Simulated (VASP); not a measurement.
These are HSE06 screened hybrid, VASP's PBE PAW potentials (set 64) (plane waves; VASP 6.6.1) settings.

A VASP calculation is set up with these files.

INCAR:
```
SYSTEM = CsSnI3
PREC = Accurate
ENCUT = 300
EDIFF = 1E-6
NELM = 100
ALGO = Normal
LREAL = .FALSE.
LASPH = .TRUE.
ISMEAR = 0
SIGMA = 0.05
GGA = PE
HFSCREEN = 0.2
AEXX = 0.25
LHFCALC = .TRUE.
PRECFOCK = Fast
ISYM = 3
LMAXMIX = 4
LWAVE = .FALSE.
LCHARG = .FALSE.
ISIF = 2
```

**POSCAR**
```
CsSnI3
1
    6.2862300000     0.0000000000     0.0000000000
    0.0000000000     6.2862300000     0.0000000000
    0.0000000000     0.0000000000     6.2862300000
Cs Sn I
1 1 3
Direct
  0.5208340000   0.4928000000   0.4996100000
 -0.0113100000   0.0015180000   0.0085750000
  0.4869510000  -0.0056880000   0.0125590000
 -0.0103010000   0.5052330000  -0.0187350000
  0.0138250000   0.0061370000   0.4979910000
```

File KPOINTS:
```
Regular mesh
0
G
1 1 1
```

POTCAR, in this order: Cs_sv Sn_d I (PBE.64 set). Program: vasp_std.

### Question
What will the output report for the number of irreducible k-points (NKPTS), largest plane-wave count, number of space-group operations, FFT grid (NGX, NGY, NGZ)?

### Answer

```
Quantity                                      Result
--------------------------------------  ------------
number of irreducible k-points (NKPTS)             1
largest plane-wave count                        2945
number of space-group operations                   1
FFT grid (NGX, NGY, NGZ)                36 × 36 × 36
```

The structure is a computed database's cubic perovskite CsSnI3 entry with its atoms displaced at random, which leaves only the identity as a symmetry operation; how it stands against other phases isn't given here. The cell was not relaxed at this level. The k-mesh is coarse (spacing up to 1.00 per Å, 2π included), so energies and gaps from this run may not be converged in it. The run is one of a series of settings (KPOINTS 1×1×1 Γ-centred mesh against the base run), some of them coarse on purpose.
